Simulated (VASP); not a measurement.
All values below come from PBE GGA, VASP's PBE PAW potentials (set 64) (plane waves; VASP).

Input for VASP

**INCAR**
```
SYSTEM = MoSe2
PREC = Accurate
ENCUT = 300
EDIFF = 1E-6
NELM = 100
ALGO = Normal
LREAL = .FALSE.
LASPH = .TRUE.
ISMEAR = 0
SIGMA = 0.01
GGA = PE
LMAXMIX = 4
LWAVE = .FALSE.
LCHARG = .FALSE.
ISIF = 2
```

### POSCAR
```
MoSe2
1.0
  3.3489900000   0.0000000000   0.0000000000
 -1.6744950000   2.9003100000   0.0000000000
  0.0000000000   0.0000000000  13.9927480000
Mo Se
2 4
Cartesian
  0.0000000000   0.0000000000   3.4981870000
  0.0000000000   0.0000000000  10.4945610000
 -0.0000016745   1.9335409668   5.1626243746
  1.6744966745   0.9667690332   8.8301236254
  1.6744966745   0.9667690332  12.1589983746
 -0.0000016745   1.9335409668   1.8337496254
```

**KPOINTS**
```
Regular mesh
0
G
4 4 1
```

POTCAR, in this order: Mo_sv Se (PBE.64 set). Program: vasp_std.

The resulting files:

### OSZICAR
```
       N       E                     dE             d eps       ncg     rms          rms(c)
DAV:   1     0.310071066082E+03    0.31007E+03   -0.22452E+04   304   0.100E+03
DAV:   2    -0.244266417395E+02   -0.33450E+03   -0.32905E+03   315   0.303E+02
DAV:   3    -0.417063910777E+02   -0.17280E+02   -0.17155E+02   312   0.592E+01
DAV:   4    -0.421292962447E+02   -0.42291E+00   -0.42221E+00   299   0.927E+00
DAV:   5    -0.421434094733E+02   -0.14113E-01   -0.14092E-01   336   0.130E+00    0.230E+01
DAV:   6    -0.408577581089E+02    0.12857E+01   -0.18608E+01   285   0.213E+01    0.740E+00
DAV:   7    -0.403454984780E+02    0.51226E+00   -0.99672E+00   294   0.143E+01    0.606E+00
DAV:   8    -0.400398044601E+02    0.30569E+00   -0.13466E+00   339   0.577E+00    0.143E+00
DAV:   9    -0.400404263906E+02   -0.62193E-03   -0.94582E-02   307   0.151E+00    0.763E-01
DAV:  10    -0.400381057340E+02    0.23207E-02   -0.18847E-02   337   0.800E-01    0.128E-01
DAV:  11    -0.400384248269E+02   -0.31909E-03   -0.63921E-04   298   0.137E-01    0.471E-02
DAV:  12    -0.400384768936E+02   -0.52067E-04   -0.29144E-04   329   0.974E-02    0.188E-02
DAV:  13    -0.400385024153E+02   -0.25522E-04   -0.36313E-05   258   0.272E-02    0.729E-03
DAV:  14    -0.400385058060E+02   -0.33907E-05   -0.78932E-06   297   0.130E-02    0.222E-03
DAV:  15    -0.400385059242E+02   -0.11824E-06   -0.31704E-07   201   0.278E-03
   1 F= -.40038506E+02 E0= -.40038506E+02  d E =-.408591E-68
```

### OUTCAR
```
------------------------ aborting loop because EDIFF is reached ----------------------------------------
  FORCE on cell =-STRESS in cart. coord.  units (eV):
  Direction    XX          YY          ZZ          XY          YZ          ZX
  --------------------------------------------------------------------------------------
  Total       -1.6277439     -1.6277434     -0.0018128     -0.0000000      0.0000000      0.0000000
  in kB      -19.1882498    -19.1882442     -0.0213693     -0.0000000      0.0000000      0.0000000
  external PRESSURE =     -12.7992878 kB  Pullay stress =       0.0000000 kB
  volume of cell :      135.91
      direct lattice vectors                 reciprocal lattice vectors
     3.348990000  0.000000000  0.000000000     0.298597488  0.172395365  0.000000000
    -1.674495000  2.900310000  0.000000000     0.000000000  0.344790729  0.000000000
     0.000000000  0.000000000 13.992748000     0.000000000  0.000000000  0.071465591
  FREE ENERGIE OF THE ION-ELECTRON SYSTEM (eV)
  ---------------------------------------------------
  free  energy   TOTEN  =       -40.0385059242 eV

  energy  without entropy=      -40.0385059242  energy(sigma->0) =      -40.03850592
```
(Selected blocks of OUTCAR.)

File OUTCAR:
```
 val. band max:        5.0469505642   @ k =   0.0000   0.0000   0.0000

 cond. band min:       6.3887434574   @ k =   0.2500  -0.0000   0.0000


 Fermi energy:         5.1692292230

 k-point     1 :       0.0000    0.0000    0.0000
  band No.  band energies     occupation
      1     -56.0069      2.00000
      2     -56.0063      2.00000
      3     -30.1452      2.00000
      4     -30.1449      2.00000
      5     -30.0210      2.00000
      6     -30.0210      2.00000
      7     -30.0209      2.00000
      8     -30.0209      2.00000
      9      -9.3060      2.00000
     10      -9.2069      2.00000
     11      -8.3376      2.00000
     12      -8.1837      2.00000
     13      -0.7658      2.00000
     14      -0.2004      2.00000
     15       2.3916      2.00000
     16       2.6619      2.00000
     17       2.6619      2.00000
     18       2.6687      2.00000
     19       2.6687      2.00000
     20       3.6258      2.00000
     21       3.6259      2.00000
     22       3.6307      2.00000
     23       3.6307      2.00000
     24       3.9068      2.00000
     25       4.3421      2.00000
     26       5.0470      2.00000
     27       7.5393      0.00000
     28       7.5401      0.00000
     29       7.6045      0.00000
     30       7.6065      0.00000
     31       7.7881      0.00000

 k-point     2 :       0.2500   -0.0000    0.0000
  band No.  band energies     occupation
      1     -55.9968      2.00000
      2     -55.9966      2.00000
      3     -30.1314      2.00000
      4     -30.1313      2.00000
      5     -30.1222      2.00000
      6     -30.1222      2.00000
      7     -30.0465      2.00000
      8     -30.0465      2.00000
      9      -8.5818      2.00000
     10      -8.4943      2.00000
     11      -7.9329      2.00000
     12      -7.8152      2.00000
     13      -0.0085      2.00000
     14       0.4548      2.00000
     15       1.1883      2.00000
     16       1.2182      2.00000
     17       1.3583      2.00000
...
```

At this cut-off the stress carries a Pulay error, which pulls relaxed volumes low.

The structure comes from a computed database's MoSe2 entry; how it stands against other phases isn't given here. The cell was not relaxed at this level. The k-mesh is coarse (spacing up to 0.54 per Å, 2π included), so the numbers may not be converged in it. The run is one of a series of settings (KPOINTS 4×4×1 Γ-centred mesh against the base run), some of them coarse on purpose.
